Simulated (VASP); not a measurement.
Method: AM05 GGA, VASP's PBE PAW potentials (set 64) (plane waves; VASP).

VASP ran on this input.

File POSCAR:
```
K2S
1
    0.0000000000     3.7416855542     3.7416855542
    3.7416855542     0.0000000000     3.7416855542
    3.7416855542     3.7416855542     0.0000000000
K S
2 1
Direct
  0.2500000000   0.2500000000   0.2500000000
  0.7500000000   0.7500000000   0.7500000000
  0.0000000000   0.0000000000   0.0000000000
```

**INCAR**
```
! general
SYSTEM  =  K2S
PREC    =  Accurate
ENCUT   =  520
LREAL   =  .False.
LASPH   =  .True.

! electronic loop
EDIFF   =  1E-7
NELM    =  100
ALGO    =  Normal

! smearing
ISMEAR  =  0
SIGMA   =  0.05

! functional
GGA     =  AM

! ions
ISIF    =  2

! output
LWAVE   =  .False.
LCHARG  =  .False.
```

### KPOINTS
```
kpoints
0
gamma
  5 5 5
```

POTCAR, in this order: K_sv S (PBE.64 set). Program: vasp_std.

The resulting files:

**OSZICAR**
```
       N       E                     dE             d eps       ncg     rms          rms(c)
DAV:   1     0.149392749294E+03    0.14939E+03   -0.11111E+04   320   0.129E+03
DAV:   2     0.591220195463E+00   -0.14880E+03   -0.14544E+03   360   0.339E+02
DAV:   3    -0.104309894965E+02   -0.11022E+02   -0.11004E+02   616   0.727E+01
DAV:   4    -0.106584811569E+02   -0.22749E+00   -0.22744E+00   424   0.996E+00
DAV:   5    -0.106698894211E+02   -0.11408E-01   -0.11408E-01   520   0.139E+00    0.501E+00
DAV:   6    -0.935728895571E+01    0.13126E+01   -0.40999E+00   400   0.872E+00    0.444E+00
DAV:   7    -0.929080577859E+01    0.66483E-01   -0.10063E+00   408   0.379E+00    0.338E+00
DAV:   8    -0.932334844999E+01   -0.32543E-01   -0.26520E-01   376   0.225E+00    0.782E-01
DAV:   9    -0.931605817700E+01    0.72903E-02   -0.77662E-02   424   0.934E-01    0.509E-01
DAV:  10    -0.932420167779E+01   -0.81435E-02   -0.12592E-02   336   0.492E-01    0.110E-01
DAV:  11    -0.932474067691E+01   -0.53900E-03   -0.24231E-03   456   0.166E-01    0.727E-02
DAV:  12    -0.932531716306E+01   -0.57649E-03   -0.17190E-03   352   0.142E-01    0.403E-02
DAV:  13    -0.932532614970E+01   -0.89866E-05   -0.33185E-05   472   0.216E-02    0.762E-03
DAV:  14    -0.932533106055E+01   -0.49109E-05   -0.15469E-05   352   0.160E-02    0.671E-03
DAV:  15    -0.932533223684E+01   -0.11763E-05   -0.19098E-06   352   0.634E-03    0.185E-03
DAV:  16    -0.932533243975E+01   -0.20291E-06   -0.31806E-07   312   0.250E-03    0.319E-04
DAV:  17    -0.932533246219E+01   -0.22441E-07   -0.54912E-08   328   0.103E-03
   1 F= -.93253325E+01 E0= -.93253325E+01  d E =-.192232E-16
```

**OUTCAR**
```
------------------------ aborting loop because EDIFF is reached ----------------------------------------
  FORCE on cell =-STRESS in cart. coord.  units (eV):
  Direction    XX          YY          ZZ          XY          YZ          ZX
  --------------------------------------------------------------------------------------
  Total       -0.3036487     -0.3036487     -0.3036487      0.0000000      0.0000000     -0.0000000
  in kB       -4.6435497     -4.6435497     -4.6435497      0.0000000      0.0000000     -0.0000000
  external PRESSURE =      -4.6435497 kB  Pullay stress =       0.0000000 kB
  volume of cell :      104.77
      direct lattice vectors                 reciprocal lattice vectors
     0.000000000  3.741685554  3.741685554    -0.133629615  0.133629615  0.133629615
     3.741685554  0.000000000  3.741685554     0.133629615 -0.133629615  0.133629615
     3.741685554  3.741685554  0.000000000     0.133629615  0.133629615 -0.133629615
  FREE ENERGIE OF THE ION-ELECTRON SYSTEM (eV)
  ---------------------------------------------------
  free  energy   TOTEN  =        -9.3253324622 eV

  energy  without entropy=       -9.3253324622  energy(sigma->0) =       -9.32533246
```
(Selected blocks of OUTCAR.)

The compound is K2S in the antifluorite structure. This cell is one point of a volume scan, at 1.03 of the reference volume.
